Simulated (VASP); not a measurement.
A cell of SrF$_{2}$ (fluorite) near equilibrium:

```
SrF2
1.0
    0.00000     2.93332     2.93332
    2.93332     0.00000     2.93332
    2.93332     2.93332     0.00000
Sr F
1 2
Direct
  0.00000   0.00000   0.00000
  0.25000   0.25000   0.25000
  0.75000   0.75000   0.75000
```

Level of theory: PBE GGA, VASP's PBE PAW potentials (set 64) (plane waves; VASP 6.6.1).

```tsv
run	ΔE (meV/atom)	σxx	σyy	σzz	largest shear component, with its sign (GPa)	largest force (eV/Å)	gap (eV)
as it is	0.0	-0.17	-0.17	-0.17	0.00	0.000	6.73
after one change	6.2	3.49	1.17	1.17	0.00	0.000	6.79
```
Stress is in GPa, positive when the cell is compressed; gaps are those on the k-mesh, and 0.00 means metallic.

Name the change that produced these shifts.
A. uniaxial strain of -3.0 % along x
B. atom 2 (F) moved by 0.200 Å along z
C. atom 3 (F) moved by -0.150 Å along z
D. uniaxial strain of +2.0 % along x

A, uniaxial strain of -3.0 % along x

The compound is SrF2 in the fluorite structure.
